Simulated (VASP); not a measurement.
Output of a VASP run:

OSZICAR:
```
       N       E                     dE             d eps       ncg     rms          rms(c)
DAV:   1     0.262651173429E+02    0.26265E+02   -0.86396E+03  1246   0.125E+03
DAV:   2    -0.893070698962E+02   -0.11557E+03   -0.10890E+03  1332   0.285E+02
DAV:   3    -0.943548140384E+02   -0.50477E+01   -0.50112E+01  1472   0.608E+01
DAV:   4    -0.943830560814E+02   -0.28242E-01   -0.28202E-01  1277   0.458E+00
DAV:   5    -0.943831965678E+02   -0.14049E-03   -0.14048E-03  1487   0.312E-01    0.732E+00
DAV:   6    -0.885681703887E+02    0.58150E+01   -0.48780E+00  1267   0.380E+01    0.832E+00
DAV:   7    -0.885023399604E+02    0.65830E-01   -0.52430E-01  1222   0.101E+01    0.456E+00
DAV:   8    -0.884284091899E+02    0.73931E-01   -0.19099E-01  1222   0.466E+00    0.155E+00
DAV:   9    -0.885479936288E+02   -0.11958E+00   -0.16054E-01  1222   0.488E+00    0.271E-01
DAV:  10    -0.885760488763E+02   -0.28055E-01   -0.42878E-02  1232   0.244E+00    0.234E-01
DAV:  11    -0.885554626217E+02    0.20586E-01   -0.42302E-02  1257   0.284E+00    0.398E-01
DAV:  12    -0.885579795823E+02   -0.25170E-02   -0.13648E-03  1317   0.507E-01    0.343E-01
DAV:  13    -0.885548060016E+02    0.31736E-02   -0.28868E-03  1232   0.750E-01    0.411E-01
DAV:  14    -0.885647263574E+02   -0.99204E-02   -0.38948E-03  1232   0.955E-01    0.349E-01
DAV:  15    -0.885801323600E+02   -0.15406E-01   -0.32914E-02  1237   0.234E+00    0.629E-02
DAV:  16    -0.885797719882E+02    0.36037E-03   -0.85928E-04  1302   0.319E-01    0.832E-02
DAV:  17    -0.885799328651E+02   -0.16088E-03   -0.17403E-04  1297   0.207E-01    0.982E-02
DAV:  18    -0.885803316054E+02   -0.39874E-03   -0.64913E-04  1247   0.308E-01    0.464E-02
DAV:  19    -0.885802265054E+02    0.10510E-03   -0.24422E-04  1232   0.240E-01    0.368E-02
DAV:  20    -0.885802294895E+02   -0.29841E-05   -0.20378E-05  1352   0.583E-02    0.184E-02
DAV:  21    -0.885802356257E+02   -0.61362E-05   -0.11155E-05  1227   0.414E-02    0.126E-02
DAV:  22    -0.885802377209E+02   -0.20952E-05   -0.41666E-06  1302   0.270E-02    0.707E-03
DAV:  23    -0.885802429535E+02   -0.52326E-05   -0.25259E-06  1237   0.195E-02    0.444E-03
DAV:  24    -0.885802443219E+02   -0.13684E-05   -0.61412E-07  1322   0.941E-03    0.185E-03
DAV:  25    -0.885802453867E+02   -0.10648E-05   -0.73721E-07  1242   0.110E-02    0.912E-04
DAV:  26    -0.885802452644E+02    0.12229E-06   -0.27032E-08   846   0.186E-03    0.703E-04
DAV:  27    -0.885802451329E+02    0.13147E-06   -0.11099E-08   631   0.147E-03    0.389E-04
DAV:  28    -0.885802451630E+02   -0.30088E-07   -0.49761E-09   641   0.966E-04
   1 F= -.88580245E+02 E0= -.88580314E+02  d E =0.206763E-03
```

OUTCAR:
```
------------------------ aborting loop because EDIFF is reached ----------------------------------------
  FORCE on cell =-STRESS in cart. coord.  units (eV):
  Direction    XX          YY          ZZ          XY          YZ          ZX
  --------------------------------------------------------------------------------------
  Total        0.0036266      0.0036266      0.0036266      0.0000000      0.0000000     -0.0000000
  in kB        0.0998491      0.0998491      0.0998491      0.0000000      0.0000000     -0.0000000
  external PRESSURE =       0.0998491 kB  Pullay stress =       0.0000000 kB
  volume of cell :       58.19
      direct lattice vectors                 reciprocal lattice vectors
     0.000000000  3.075704617  3.075704617    -0.162564375  0.162564375  0.162564375
     3.075704617  0.000000000  3.075704617     0.162564375 -0.162564375  0.162564375
     3.075704617  3.075704617  0.000000000     0.162564375  0.162564375 -0.162564375
 POSITION                                       TOTAL-FORCE (eV/Angst)
 -----------------------------------------------------------------------------------
      0.00000      0.00000      0.00000        -0.000000     -0.000000     -0.000000
      1.53785      1.53785      1.53785         0.000000      0.000000      0.000000
 -----------------------------------------------------------------------------------
    total drift:                                0.000002      0.000002      0.000002
  FREE ENERGIE OF THE ION-ELECTRON SYSTEM (eV)
  ---------------------------------------------------
  free  energy   TOTEN  =       -88.5802451630 eV

  energy  without entropy=      -88.5804519259  energy(sigma->0) =      -88.58031408
```
(Selected blocks of OUTCAR.)

POSCAR:
```
HgSe
1
    0.0000000000     3.0757046171     3.0757046171
    3.0757046171     0.0000000000     3.0757046171
    3.0757046171     3.0757046171     0.0000000000
Hg Se
1 1
Direct
  0.0000000000   0.0000000000   0.0000000000
  0.2500000000   0.2500000000   0.2500000000
```

Q: Write an INCAR and KPOINTS that could have produced this output.

A: One answer among several that fit: the input of the run itself, SCAN meta-GGA, plane waves, VASP's PBE PAW potentials (set 64).

### KPOINTS
```
kpoints
0
Gamma
10 10 10
```

**INCAR**
```
ALGO  =  Normal
EDIFF  =  1E-7
ENCUT  =  520
ISIF  =  2
ISMEAR  =  1
LASPH  =  .True.
LCHARG  =  .False.
LMAXMIX  =  6
LMIXTAU  =  .True.
LREAL  =  .False.
LWAVE  =  .False.
METAGGA  =  SCAN
NELM  =  100
PREC  =  Accurate
SIGMA  =  0.1
SYSTEM  =  HgSe
```

POTCAR, in this order: Hg Se (PBE.64 set). Program: vasp_std.

The compound is HgSe in the zinc blende structure. It was relaxed first.
